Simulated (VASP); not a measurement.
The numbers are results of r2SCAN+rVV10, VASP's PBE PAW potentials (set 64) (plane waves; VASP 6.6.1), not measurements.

VASP ran on this input.

### INCAR
```
LUSE_VDW = .TRUE.
LREAL = .FALSE.   ! projection in real space or not
METAGGA = R2SCAN
ENCUT = 520
PREC = Accurate
LMAXMIX = 4   ! l cut-off of mixed one-centre charges
SYSTEM = Li2Se
CPARAM = 0.0093
NELM = 100
LMIXTAU = .TRUE.
ISMEAR = 0   ! Gaussian
LASPH = .TRUE.
LWAVE = .FALSE.
EDIFF = 1E-7
LCHARG = .FALSE.
ISIF = 2   ! forces and stress, cell fixed
ALGO = Normal   ! blocked Davidson
SIGMA = 0.05   ! width (eV)
BPARAM = 11.95
```

### POSCAR
```
Li2Se
1
    0.0000000000     3.0100605873     3.0100605873
    3.0100605873     0.0000000000     3.0100605873
    3.0100605873     3.0100605873     0.0000000000
Li Se
2 1
Direct
  0.2500000000   0.2500000000   0.2500000000
  0.7500000000   0.7500000000   0.7500000000
  1.0000000000   1.0000000000   0.0000000000
```

KPOINTS:
```
Automatic mesh
0
Gamma
7 7 7
0 0 0
```

POTCAR, in this order: Li_sv Se (PBE.64 set). Program: vasp_std.

Output

OUTCAR:
```
 ion  position               nearest neighbor table
   1  0.250  0.250  0.250-   3 2.61   3 2.61   3 2.61   3 2.61
   2  0.750  0.750  0.750-   3 2.61   3 2.61   3 2.61   3 2.61
   3  0.000  0.000  0.000-   2 2.61   2 2.61   2 2.61   1 2.61   2 2.61   1 2.61   1 2.61   1 2.61
  LATTYP: Found a face centered cubic cell.
 ALAT       =     6.0201211746
 Subroutine PRICEL returns:
 Original cell was already a primitive cell.
 Subroutine GETGRP returns: Found 48 space group operations
The static configuration has the point symmetry O_h .
The dynamic configuration has the point symmetry O_h .
 Subroutine INISYM returns: Found 48 space group operations
 Subroutine IBZKPT returns following result:
 Found     20 irreducible k-points:

 Following reciprocal coordinates:
            Coordinates               Weight
  0.000000  0.000000  0.000000      1.000000
  0.142857  0.000000  0.000000      8.000000
  0.285714  0.000000  0.000000      8.000000
  0.428571  0.000000  0.000000      8.000000
  0.142857  0.142857  0.000000      6.000000
  0.285714  0.142857  0.000000     24.000000
  0.428571  0.142857  0.000000     24.000000
 -0.428571  0.142857  0.000000     24.000000
...
```

**OSZICAR**
```
       N       E                     dE             d eps       ncg     rms          rms(c)
DAV:   1     0.270317518281E+02    0.27032E+02   -0.58391E+03   400   0.121E+03
DAV:   2    -0.178438678022E+02   -0.44876E+02   -0.42377E+02   510   0.193E+02
DAV:   3    -0.245937658816E+02   -0.67499E+01   -0.67292E+01   690   0.579E+01
DAV:   4    -0.248099104204E+02   -0.21614E+00   -0.21598E+00   602   0.129E+01
DAV:   5    -0.248141965521E+02   -0.42861E-02   -0.42858E-02   590   0.148E+00    0.302E+00
DAV:   6    -0.231868810048E+02    0.16273E+01   -0.72482E-01   600   0.594E+00    0.224E+00
DAV:   7    -0.228139335960E+02    0.37295E+00   -0.24059E-01   418   0.509E+00    0.617E-01
DAV:   8    -0.236945388631E+02   -0.88061E+00   -0.48825E-01   426   0.514E+00    0.515E-01
DAV:   9    -0.234758850100E+02    0.21865E+00   -0.18750E-02   452   0.158E+00    0.436E-01
DAV:  10    -0.229968178501E+02    0.47907E+00   -0.11031E-01   400   0.323E+00    0.205E-01
DAV:  11    -0.230127184654E+02   -0.15901E-01   -0.63631E-02   404   0.370E+00    0.247E-01
DAV:  12    -0.230324972045E+02   -0.19779E-01   -0.45821E-03   564   0.967E-01    0.268E-01
DAV:  13    -0.230389246417E+02   -0.64274E-02   -0.55911E-04   494   0.283E-01    0.203E-01
DAV:  14    -0.230879532048E+02   -0.49029E-01   -0.23478E-02   402   0.218E+00    0.656E-02
DAV:  15    -0.230875501312E+02    0.40307E-03   -0.41925E-04   486   0.262E-01    0.754E-02
DAV:  16    -0.230871752339E+02    0.37490E-03   -0.37909E-05   436   0.683E-02    0.746E-02
DAV:  17    -0.230874057814E+02   -0.23055E-03   -0.34351E-05   436   0.533E-02    0.618E-02
DAV:  18    -0.230881382803E+02   -0.73250E-03   -0.10778E-03   404   0.285E-01    0.496E-02
DAV:  19    -0.230884641184E+02   -0.32584E-03   -0.18826E-04   402   0.189E-01    0.423E-02
DAV:  20    -0.230884577117E+02    0.64067E-05   -0.15763E-05   526   0.478E-02    0.317E-02
DAV:  21    -0.230885011790E+02   -0.43467E-04   -0.24727E-05   402   0.687E-02    0.103E-02
DAV:  22    -0.230885409145E+02   -0.39736E-04   -0.14199E-05   404   0.532E-02    0.414E-03
DAV:  23    -0.230885385443E+02    0.23702E-05   -0.15356E-06   446   0.167E-02    0.226E-03
DAV:  24    -0.230885370322E+02    0.15121E-05   -0.10893E-06   406   0.170E-02    0.154E-03
DAV:  25    -0.230885359608E+02    0.10714E-05   -0.78581E-07   402   0.115E-02    0.832E-04
DAV:  26    -0.230885362973E+02   -0.33654E-06   -0.13947E-07   414   0.529E-03    0.492E-04
DAV:  27    -0.230885357375E+02    0.55978E-06   -0.15046E-08   202   0.199E-03    0.334E-04
DAV:  28    -0.230885358476E+02   -0.11005E-06   -0.12055E-08   206   0.180E-03    0.186E-04
DAV:  29    -0.230885358487E+02   -0.11437E-08   -0.46398E-09   206   0.874E-04
   1 F= -.23088536E+02 E0= -.23088536E+02  d E =-.105733E-16
```

**OUTCAR**
```
------------------------ aborting loop because EDIFF is reached ----------------------------------------
  FORCE on cell =-STRESS in cart. coord.  units (eV):
  Direction    XX          YY          ZZ          XY          YZ          ZX
  --------------------------------------------------------------------------------------
  Total       -0.4067218     -0.4067218     -0.4067218      0.0000000      0.0000000      0.0000000
  in kB      -11.9468214    -11.9468214    -11.9468214      0.0000000      0.0000000      0.0000000
  external PRESSURE =     -11.9468214 kB  Pullay stress =       0.0000000 kB
  volume of cell :       54.55
      direct lattice vectors                 reciprocal lattice vectors
     0.000000000  3.010060587  3.010060587    -0.166109613  0.166109613  0.166109613
     3.010060587  0.000000000  3.010060587     0.166109613 -0.166109613  0.166109613
     3.010060587  3.010060587  0.000000000     0.166109613  0.166109613 -0.166109613
 POSITION                                       TOTAL-FORCE (eV/Angst)
 -----------------------------------------------------------------------------------
      1.50503      1.50503      1.50503        -0.000000      0.000000     -0.000000
      4.51509      4.51509      4.51509        -0.000000     -0.000000      0.000000
      0.00000      0.00000      0.00000         0.000000     -0.000000     -0.000000
 -----------------------------------------------------------------------------------
    total drift:                                0.000000     -0.000000      0.000000
  FREE ENERGIE OF THE ION-ELECTRON SYSTEM (eV)
  ---------------------------------------------------
  free  energy   TOTEN  =       -23.0885358487 eV

  energy  without entropy=      -23.0885358487  energy(sigma->0) =      -23.08853585
```
(Selected blocks of OUTCAR.)

### OUTCAR
```
 val. band max:        0.6567927088   @ k =   0.0000   0.0000   0.0000

 cond. band min:       4.1974042161   @ k =   0.4286   0.4286   0.0000


 Fermi energy:         0.9341768670

 k-point     1 :       0.0000    0.0000    0.0000
  band No.  band energies     occupation
      1     -45.4748      2.00000
      2     -45.4524      2.00000
      3     -11.0945      2.00000
      4       0.6568      2.00000
      5       0.6568      2.00000
      6       0.6568      2.00000
      7       4.6929      0.00000
      8       6.9357      0.00000
      9       6.9357      0.00000
     10       6.9361      0.00000

 k-point     2 :       0.1429    0.0000    0.0000
  band No.  band energies     occupation
      1     -45.4737      2.00000
      2     -45.4533      2.00000
      3     -11.0304      2.00000
      4      -0.1164      2.00000
      5       0.5431      2.00000
      6       0.5431      2.00000
      7       5.2719      0.00000
      8       7.2280      0.00000
      9       7.2282      0.00000
     10       7.4147      0.00000

 k-point     3 :       0.2857    0.0000    0.0000
  band No.  band energies     occupation
      1     -45.4704      2.00000
      2     -45.4564      2.00000
      3     -10.8769      2.00000
      4      -1.3476      2.00000
      5       0.3179      2.00000
      6       0.3180      2.00000
      7       6.0158      0.00000
      8       7.4652      0.00000
      9       7.4655      0.00000
     10       8.4464      0.00000

 k-point     4 :       0.4286    0.0000    0.0000
  band No.  band energies     occupation
      1     -45.4658      2.00000
      2     -45.4608      2.00000
      3     -10.7429      2.00000
      4      -2.1206      2.00000
      5       0.1605      2.00000
      6       0.1606      2.00000
      7       6.4683      0.00000
      8       7.2552      0.00000
      9       7.2554      0.00000
     10       9.0687      0.00000

 k-point     5 :       0.1429    0.1429    0.0000
...
```

The compound is Li2Se in the antifluorite structure. This cell is one point of a volume scan, at 1.03 of the reference volume.
